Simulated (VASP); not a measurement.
Write the native input for VASP 6.6.1 that does the following.

```yaml
Task: relaxation of cell and atoms
Functional: PBE
Potentials_or_basis: VASP PAW PBE potentials, release 64 (Cs_sv, Se)
Cutoff: 600 eV
k_mesh: 10 × 10 × 10
Occupations: gaussian, width 0.1 eV
Spin: no spin polarisation
Dipole_correction: no
Further_INCAR_settings: ALGO = Fast; EDIFF = 1e-06; IBRION = 2; EDIFFG = -0.01; NSW = 100; ISIF = 3
```

The structure of CsSe2 lies in POSCAR:

```
CsSe2
1.0
    0.0000000000      4.0383703800      4.0383703800
    4.0383703800      0.0000000000      4.0383703800
    4.0383703800      4.0383703800      0.0000000000
Cs Se
1 2
Direct
    0.0000000000      0.0000000000      0.0000000000
    0.2500000000      0.2500000000      0.2500000000
    0.7500000000      0.7500000000      0.7500000000
```

The cell was built by a generator and needn't be a form met in nature.

The cell isn't the ideal one: species swapped into the Li2Te type (Fm-3m, No. 225).

One way to write it, as run:

INCAR

```
  PREC = Accurate
  ENCUT = 600
  EDIFF = 1E-6
  ISMEAR = 0
  SIGMA = 0.1
  LREAL = F
  LASPH = T
  NELM = 80
  ALGO = Fast
  ISIF = 3
  LWAVE = F
  LCHARG = F
  GGA = PE
  IBRION = 2
  NSW = 100
  EDIFFG = -0.01
```

KPOINTS

```
regular mesh
0
Gamma
  10 10 10
```

Potentials or basis: VASP PAW PBE potentials, release 64 (Cs_sv, Se).

Command:

```sh
$ cat potpaw_PBE.64/Cs_sv/POTCAR potpaw_PBE.64/Se/POTCAR > POTCAR
$ mpirun -np 1 vasp_std > vasp.out
```

It gave:

```yaml
Relaxed_volume: 42.62 Å³/atom
Relaxed_cell: a = 5.655 Å, b = 5.655 Å, c = 5.655 Å, α = 60.00°, β = 60.00°, γ = 60.00°
Space_group_after_relaxing_to_0.05_Å: Fm-3m (No. 225)
Energy_gained_by_relaxing: 1.1 meV/atom
Ionic_steps: 3
Pressure_after_relaxing: 0.0 GPa
Band_gap_on_the_k_mesh: none (metal or under the smearing width)
```

Wall time 3.6 min on 1 thread of Intel(R) Xeon(R) Platinum 8375C CPU @ 2.90GHz (Ice Lake), with other jobs on the host, peak memory 0.39 GiB.
